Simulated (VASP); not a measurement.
These are RPA correlation on PBE orbitals, VASP's PBE PAW potentials (set 64) (plane waves; VASP) values and carry that method's errors.

Input for VASP

**INCAR**
```
SYSTEM=Li
PREC=Normal; ENCUT=500; LREAL=.FALSE.
LASPH=.TRUE.; NBANDS=532
ALGO=ACFDT
ISMEAR=-1; SIGMA=0.1
GGA=PE
LWAVE=.FALSE.; LCHARG=.FALSE.
NOMEGA=16; ENCUTGW=300
```

File POSCAR:
```
Li
1.7214160
 -1.0000000000   1.0000000000   1.0000000000
  1.0000000000  -1.0000000000   1.0000000000
  1.0000000000   1.0000000000  -1.0000000000
Li
1
direct
  0.0000000000   0.0000000000   0.0000000000
```

File KPOINTS:
```
Automatic mesh
0
Gamma
8 8 8
0 0 0
```

POTCAR, in this order: Li_sv_GW (PBE.64 set). Program: vasp_std. Read from the step before: WAVECAR. There was no WAVEDER to read, which VASP accepts for metals.

What VASP printed:

File OSZICAR:
```
energies w=
    0.000    0.029    0.000    0.095    0.000    0.183    0.000    0.317
    0.000    0.537    0.000    0.907    0.000    1.550    0.000    2.689
    0.000    4.750    0.000    8.565    0.000   15.810    0.000   29.973
    0.000   58.623    0.000  119.215    0.000  257.913    0.000  668.628
NQ=   1    0.0000    0.0000    0.0000,
 performed       7716000 updates of chi_q(r,r)
NQ=   2    0.1250    0.0000    0.0000,
 performed      15432000 updates of chi_q(r,r)
NQ=   3    0.2500    0.0000    0.0000,
 performed      23144000 updates of chi_q(r,r)
NQ=   4    0.3750    0.0000    0.0000,
 performed      30855000 updates of chi_q(r,r)
NQ=   5    0.5000    0.0000    0.0000,
 performed      38565000 updates of chi_q(r,r)
NQ=   6    0.1250    0.1250    0.0000,
 performed      46278000 updates of chi_q(r,r)
NQ=   7    0.2500    0.1250    0.0000,
 performed      53989000 updates of chi_q(r,r)
NQ=   8    0.3750    0.1250   -0.0000,
 performed      61699000 updates of chi_q(r,r)
NQ=   9    0.2500    0.2500    0.0000,
 performed      69410000 updates of chi_q(r,r)
NQ=  10    0.3750    0.2500   -0.0000,
 performed      77121000 updates of chi_q(r,r)
NQ=  11    0.1250    0.1250    0.1250,
 performed      84834000 updates of chi_q(r,r)
NQ=  12    0.2500    0.1250    0.1250,
 performed      92546000 updates of chi_q(r,r)
NQ=  13    0.3750    0.1250    0.1250,
 performed     100259000 updates of chi_q(r,r)
NQ=  14   -0.1250    0.1250    0.1250,
 performed     107973000 updates of chi_q(r,r)
NQ=  15    0.2500    0.2500    0.1250,
 performed     115686000 updates of chi_q(r,r)
NQ=  16   -0.2500    0.2500    0.1250,
 performed     123397000 updates of chi_q(r,r)
NQ=  17   -0.3750    0.3750    0.1250,
 performed     131107000 updates of chi_q(r,r)
NQ=  18   -0.2500    0.3750    0.1250,
 performed     138817000 updates of chi_q(r,r)
NQ=  19    0.5000    0.5000    0.1250,
 performed     146526000 updates of chi_q(r,r)
NQ=  20   -0.3750    0.5000    0.1250,
 performed     154236000 updates of chi_q(r,r)
NQ=  21   -0.3750   -0.3750    0.1250,
 performed     161946000 updates of chi_q(r,r)
NQ=  22    0.2500    0.2500    0.2500,
 performed     169661000 updates of chi_q(r,r)
NQ=  23   -0.2500    0.2500    0.2500,
 performed     177371000 updates of chi_q(r,r)
NQ=  24   -0.3750    0.3750    0.2500,
 performed     185081000 updates of chi_q(r,r)
NQ=  25    0.5000    0.5000    0.2500,
 performed     192790000 updates of chi_q(r,r)
NQ=  26   -0.3750    0.5000    0.2500,
 performed     200500000 updates of chi_q(r,r)
NQ=  27   -0.3750    0.3750    0.3750,
 performed     208209000 updates of chi_q(r,r)
NQ=  28    0.5000    0.5000    0.3750,
 performed     215919000 updates of chi_q(r,r)
NQ=  29    0.5000    0.5000    0.5000,
 performed     223627000 updates of chi_q(r,r)
```

OUTCAR:
```


      cutoff energy     smooth cutoff   RPA   correlation   Hartree contr. to MP2
---------------------------------------------------------------------------------
            300.000           240.000       -2.3940985916       -5.6413144999
            285.714           228.571       -2.3572097468       -5.6001048902
            272.109           217.687       -2.3200809760       -5.5586834472
            259.151           207.321       -2.2829220431       -5.5172899601
            246.811           197.449       -2.2459163789       -5.4761319096
            235.058           188.046       -2.2092847425       -5.4354571885
            223.865           179.092       -2.1731758534       -5.3954330185
            213.204           170.564       -2.1377201518       -5.3562079738
  linear regression
  converged value                           -2.7667197835       -6.0554163608
```
(Selected blocks of OUTCAR.)

The mesh is coarse, so the correlation energy is not converged in k-points.

The compound is Li in the bcc structure. This cell is one point of a volume scan, at 0.96 of the reference volume.
